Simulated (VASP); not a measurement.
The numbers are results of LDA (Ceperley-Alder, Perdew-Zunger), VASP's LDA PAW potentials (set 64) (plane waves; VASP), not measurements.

VASP input:

INCAR:
```
! general
SYSTEM   =  NiGe
PREC     =  Accurate
ENCUT    =  300
LREAL    =  .FALSE.
LASPH    =  .TRUE.

! electronic loop
EDIFF    =  1E-6
NELM     =  100
ALGO     =  Normal
LMAXMIX  =  4

! smearing
ISMEAR   =  -1
SIGMA    =  0.05

! ions
ISIF     =  2

! output
LWAVE    =  .FALSE.
LCHARG   =  .FALSE.
```

### POSCAR
```
NiGe
1
    5.3296500000     0.0000000000     0.0000000000
    0.0000000000     3.4509200000     0.0000000000
    0.0000000000     0.0000000000     5.7707300000
Ni Ge
4 4
Direct
  0.5055400000   0.2500000000   0.6907300000
  0.4944600000   0.7500000000   0.3092700000
  0.9944600000   0.7500000000   0.1907300000
  0.0055400000   0.2500000000   0.8092700000
  0.6896600000   0.2500000000   0.0869800000
  0.3103400000   0.7500000000   0.9130200000
  0.8103400000   0.7500000000   0.5869800000
  0.1896600000   0.2500000000   0.4130200000
```

File KPOINTS:
```
Automatic
0
gamma
2 3 2
0.5 0.5 0.5
```

POTCAR, in this order: Ni Ge_d (LDA.64 set). Program: vasp_std.

The run wrote:

**OSZICAR**
```
       N       E                     dE             d eps       ncg     rms          rms(c)
DAV:   1     0.843369688335E+03    0.84337E+03   -0.28875E+04   252   0.319E+03
DAV:   2     0.108569822518E+03   -0.73480E+03   -0.70951E+03   228   0.765E+02
DAV:   3    -0.459602267613E+02   -0.15453E+03   -0.14797E+03   228   0.223E+02
DAV:   4    -0.551799497576E+02   -0.92197E+01   -0.91039E+01   255   0.637E+01
DAV:   5    -0.553596998540E+02   -0.17975E+00   -0.17968E+00   240   0.949E+00    0.225E+01
DAV:   6    -0.614141831424E+02   -0.60545E+01   -0.85986E+01   256   0.896E+01    0.300E+01
DAV:   7    -0.503197392552E+02    0.11094E+02   -0.29209E+01   248   0.599E+01    0.336E+00
DAV:   8    -0.504236481196E+02   -0.10391E+00   -0.36319E+00   264   0.111E+01    0.335E+00
DAV:   9    -0.503216033490E+02    0.10204E+00   -0.59324E-01   256   0.713E+00    0.479E-01
DAV:  10    -0.503209917983E+02    0.61155E-03   -0.40703E-02   248   0.191E+00    0.285E-01
DAV:  11    -0.503204013447E+02    0.59045E-03   -0.27050E-03   296   0.434E-01    0.129E-01
DAV:  12    -0.503204033179E+02   -0.19732E-05   -0.29981E-04   256   0.140E-01    0.414E-02
DAV:  13    -0.503203895930E+02    0.13725E-04   -0.47448E-05   320   0.600E-02    0.690E-03
DAV:  14    -0.503203901609E+02   -0.56791E-06   -0.10155E-05   216   0.204E-02    0.235E-03
DAV:  15    -0.503203901938E+02   -0.32929E-07   -0.78361E-07   120   0.929E-03
   1 F= -.50320390E+02 E0= -.50319802E+02  d E =-.117687E-02
```

**OUTCAR**
```
------------------------ aborting loop because EDIFF is reached ----------------------------------------
  FORCE on cell =-STRESS in cart. coord.  units (eV):
  Direction    XX          YY          ZZ          XY          YZ          ZX
  --------------------------------------------------------------------------------------
  Total       -2.9151440     -5.8430063     -5.8809820      0.0000000      0.0000000      0.0000000
  in kB      -44.0054294    -88.2028469    -88.7761065      0.0000000      0.0000000      0.0000000
  external PRESSURE =     -73.6614609 kB  Pullay stress =       0.0000000 kB
  volume of cell :      106.14
      direct lattice vectors                 reciprocal lattice vectors
     5.329650000  0.000000000  0.000000000     0.187629582  0.000000000  0.000000000
     0.000000000  3.450920000  0.000000000     0.000000000  0.289777798  0.000000000
     0.000000000  0.000000000  5.770730000     0.000000000  0.000000000  0.173288301
 POSITION                                       TOTAL-FORCE (eV/Angst)
 -----------------------------------------------------------------------------------
      2.69435      0.86273      3.98602         0.001659      0.000000     -0.058641
      2.63530      2.58819      1.78471        -0.001659     -0.000000      0.058641
      5.30012      2.58819      1.10065        -0.001659     -0.000000     -0.058641
      0.02953      0.86273      4.67008         0.001659      0.000000      0.058641
      3.67565      0.86273      0.50194         0.086952     -0.000000     -0.100420
      1.65400      2.58819      5.26879        -0.086952     -0.000000      0.100420
      4.31883      2.58819      3.38730        -0.086952     -0.000000     -0.100420
      1.01082      0.86273      2.38343         0.086952      0.000000      0.100420
 -----------------------------------------------------------------------------------
    total drift:                                0.000000     -0.000000      0.000000
  FREE ENERGIE OF THE ION-ELECTRON SYSTEM (eV)
  ---------------------------------------------------
  free  energy   TOTEN  =       -50.3203901938 eV

  energy  without entropy=      -50.3192133218  energy(sigma->0) =      -50.31980176
```
(Selected blocks of OUTCAR.)

### OUTCAR
```
 val. band max:        8.2953890412   @ k =   0.2500   0.1667   0.2500

 cond. band min:       8.9739606295   @ k =   0.2500   0.5000   0.2500


 Fermi energy:         8.6348079081

 k-point     1 :       0.2500    0.1667    0.2500
  band No.  band energies     occupation
      1     -15.9782      2.00000
      2     -15.9723      2.00000
      3     -15.9507      2.00000
      4     -15.9479      2.00000
      5     -15.9395      2.00000
      6     -15.9334      2.00000
      7     -15.9230      2.00000
      8     -15.9176      2.00000
      9     -15.9121      2.00000
     10     -15.9096      2.00000
     11     -15.9034      2.00000
     12     -15.9017      2.00000
     13     -15.8962      2.00000
     14     -15.8920      2.00000
     15     -15.8880      2.00000
     16     -15.8846      2.00000
     17     -15.8789      2.00000
     18     -15.8729      2.00000
     19     -15.8704      2.00000
     20     -15.8693      2.00000
     21      -3.3453      2.00000
     22      -1.6875      2.00000
     23      -0.4592      2.00000
     24       0.4602      2.00000
     25       3.3312      2.00000
     26       3.9011      2.00000
     27       4.1294      2.00000
     28       4.8179      2.00000
     29       5.1293      2.00000
     30       5.2902      2.00000
     31       5.4104      2.00000
     32       5.5694      2.00000
     33       5.6468      2.00000
     34       5.7578      2.00000
     35       5.9780      2.00000
     36       6.1105      2.00000
     37       6.2736      2.00000
     38       6.3742      2.00000
     39       6.5275      2.00000
     40       6.6151      2.00000
     41       6.7737      2.00000
     42       6.7988      2.00000
     43       6.9802      2.00000
     44       7.1430      2.00000
     45       7.3081      2.00000
     46       7.8451      2.00000
     47       8.0325      1.99999
     48       8.2954      1.99775
     49       9.5712      0.00000
     50       9.7734      0.00000
     51      10.5266      0.00000
...
```

At this cut-off the stress carries a Pulay error, which pulls relaxed volumes low.

The structure comes from a computed database's NiGe entry; how it stands against other phases isn't given here. The cell was not relaxed at this level. The k-mesh is coarse (spacing up to 0.61 per Å, 2π included), so the numbers may not be converged in it. Only two irreducible k-points are sampled, so the gap between the printed valence band maximum and conduction band minimum is an artefact of the mesh: NiGe is a metal. The run is one of a series of settings (KPOINTS 2×3×2 Γ-centred mesh shifted by (0.5, 0.5, 0.5) against the base run), some of them coarse on purpose. The run is not spin-polarised, so no magnetic state was tried.
